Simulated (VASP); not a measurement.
A 62-atom supercell of InP (zinc blende) holds In vacancy with a neighbouring P vacancy in charge state +2. It is relaxed twice, once without spin polarisation (moment 0) and once spin-polarised with the total moment held at 2 μB. An open-shell singlet was not tried. These are PBE GGA, VASP's PBE PAW potentials (set 64) (plane waves; VASP) values and carry that method's errors. Settings: PREC = Normal, LREAL = Auto, ISYM = 0, NELECT = 246.0, EDIFF = 1E-5, 400 eV cut-off, 1×1×1 Γ-centred mesh, Gaussian smearing of 0.050 eV, potentials In P.

The cell is charged, with a uniform compensating background. The supercell is sampled at Γ alone, which is coarse: total energies, pressure and levels can be off, energies of defects by several tenths of an eV.

Which of the two runs lies lower at these settings, and by how much?

The state with 2 μB lies lower, by 0.05 eV. This is less than the error that sampling at Γ alone can bring, so it doesn't settle the ground state's spin.

The cell is a supercell with a defect, built from InP (zinc blende).
